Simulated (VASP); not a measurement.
Method: PBE GGA, VASP's PBE PAW potentials (set 64) (plane waves; VASP).

VASP ran on this input.

### INCAR
```
! general
SYSTEM   =  PbTe
PREC     =  Accurate
ENCUT    =  480
LREAL    =  .FALSE.   ! projection in real space or not
LASPH    =  .TRUE.

! electronic loop
EDIFF    =  1E-7   ! SCF stop (eV)
NELM     =  100
ALGO     =  Normal   ! blocked Davidson
LMAXMIX  =  4   ! l cut-off of mixed one-centre charges

! smearing
ISMEAR   =  0   ! Gaussian
SIGMA    =  0.05   ! width (eV)

! functional
GGA      =  PE   ! PBE

! ions
ISIF     =  2   ! forces and stress, cell fixed

! output
LWAVE    =  .FALSE.
LCHARG   =  .FALSE.
```

### KPOINTS
```
Regular mesh
0
Gamma
  6 6 6
```

POSCAR:
```
PbTe
3.2818670
  0.0000000000   1.0000000184   1.0000000184
  1.0000000184   0.0000000000   1.0000000184
  1.0000000184   1.0000000184   0.0000000000
Te Pb
1 1
Cartesian
  1.0000000184   1.0000000184   0.9390590967
  0.0000000000   0.0000000000   0.0000000000
```

POTCAR, in this order: Te Pb_d (PBE.64 set). Program: vasp_std.

The run wrote:

**OSZICAR**
```
       N       E                     dE             d eps       ncg     rms          rms(c)
DAV:   1     0.148386362822E+03    0.14839E+03   -0.88530E+03   840   0.128E+03
DAV:   2     0.369391104224E+01   -0.14469E+03   -0.14224E+03   858   0.325E+02
DAV:   3    -0.732698468042E+01   -0.11021E+02   -0.10800E+02  1110   0.958E+01
DAV:   4    -0.764038081833E+01   -0.31340E+00   -0.31315E+00  1002   0.199E+01
DAV:   5    -0.765093822737E+01   -0.10557E-01   -0.10557E-01  1148   0.321E+00    0.315E+00
DAV:   6    -0.751809631466E+01    0.13284E+00   -0.32984E-01  1132   0.447E+00    0.196E+00
DAV:   7    -0.751514364084E+01    0.29527E-02   -0.92214E-02  1042   0.169E+00    0.926E-01
DAV:   8    -0.751709333418E+01   -0.19497E-02   -0.99758E-03   882   0.115E+00    0.148E-01
DAV:   9    -0.751706308271E+01    0.30251E-04   -0.11877E-03  1268   0.381E-01    0.546E-02
DAV:  10    -0.751711465703E+01   -0.51574E-04   -0.13723E-04   864   0.898E-02    0.243E-02
DAV:  11    -0.751712422911E+01   -0.95721E-05   -0.29118E-05  1000   0.443E-02    0.989E-03
DAV:  12    -0.751712436617E+01   -0.13706E-06   -0.18179E-06  1056   0.134E-02    0.665E-03
DAV:  13    -0.751712410584E+01    0.26034E-06   -0.36840E-07   942   0.393E-03    0.149E-03
DAV:  14    -0.751712416239E+01   -0.56549E-07   -0.78816E-08   546   0.335E-03
   1 F= -.75171242E+01 E0= -.75171242E+01  d E =-.234543E-12
```

### OUTCAR
```
------------------------ aborting loop because EDIFF is reached ----------------------------------------
  FORCE on cell =-STRESS in cart. coord.  units (eV):
  Direction    XX          YY          ZZ          XY          YZ          ZX
  --------------------------------------------------------------------------------------
  Total        0.0249811      0.0249811      0.5982918      0.0000000      0.0000000      0.0000000
  in kB        0.5661473      0.5661473     13.5590938      0.0000000      0.0000000      0.0000000
  external PRESSURE =       4.8971295 kB  Pullay stress =       0.0000000 kB
  volume of cell :       70.70
      direct lattice vectors                 reciprocal lattice vectors
     0.000000000  3.281867061  3.281867061    -0.152352302  0.152352302  0.152352302
     3.281867061  0.000000000  3.281867061     0.152352302 -0.152352302  0.152352302
     3.281867061  3.281867061  0.000000000     0.152352302  0.152352302 -0.152352302
 POSITION                                       TOTAL-FORCE (eV/Angst)
 -----------------------------------------------------------------------------------
      3.28187      3.28187      3.08187         0.000000      0.000000      0.125771
      0.00000      0.00000      0.00000         0.000000      0.000000     -0.125771
 -----------------------------------------------------------------------------------
    total drift:                               -0.000000     -0.000000      0.000182
  FREE ENERGIE OF THE ION-ELECTRON SYSTEM (eV)
  ---------------------------------------------------
  free  energy   TOTEN  =        -7.5171241624 eV

  energy  without entropy=       -7.5171241624  energy(sigma->0) =       -7.51712416
```
(Selected blocks of OUTCAR.)

OUTCAR:
```
 val. band max:        4.9550645363   @ k =   0.5000   0.0000   0.0000

 cond. band min:       5.9528299238   @ k =   0.5000   0.0000   0.0000


 Fermi energy:         5.1870346728

 k-point     1 :       0.0000    0.0000    0.0000
  band No.  band energies     occupation
      1     -11.5942      2.00000
      2     -11.5912      2.00000
      3     -11.5888      2.00000
      4     -11.5816      2.00000
      5     -11.5816      2.00000
      6      -6.6456      2.00000
      7      -0.6437      2.00000
      8       3.7944      2.00000
      9       3.8868      2.00000
     10       3.8868      2.00000
     11       8.8775      0.00000
     12       8.8775      0.00000
     13       9.1280      0.00000
     14      10.9409      0.00000

 k-point     2 :       0.1667    0.0000    0.0000
  band No.  band energies     occupation
      1     -11.5966      2.00000
      2     -11.5944      2.00000
      3     -11.5866      2.00000
      4     -11.5798      2.00000
      5     -11.5785      2.00000
      6      -6.4259      2.00000
      7      -1.2731      2.00000
      8       3.8618      2.00000
      9       3.9450      2.00000
     10       4.1828      2.00000
     11       7.8620      0.00000
     12       8.1149      0.00000
     13       8.3092      0.00000
     14      10.7943      0.00000

 k-point     3 :       0.3333    0.0000    0.0000
  band No.  band energies     occupation
      1     -11.6022      2.00000
      2     -11.6012      2.00000
      3     -11.5837      2.00000
      4     -11.5740      2.00000
      5     -11.5712      2.00000
      6      -5.8351      2.00000
      7      -2.5168      2.00000
      8       4.0136      2.00000
      9       4.1206      2.00000
     10       4.6651      2.00000
     11       6.5624      0.00000
     12       6.9681      0.00000
     13       7.1330      0.00000
     14      11.6543      0.00000

 k-point     4 :       0.5000    0.0000    0.0000
  band No.  band energies     occupation
...
```

Unless said otherwise, spin-orbit coupling is left out, though it shifts the bands of the heavy elements here.

The compound is PbTe in the rock salt structure. This cell was strained or had an atom moved on purpose.
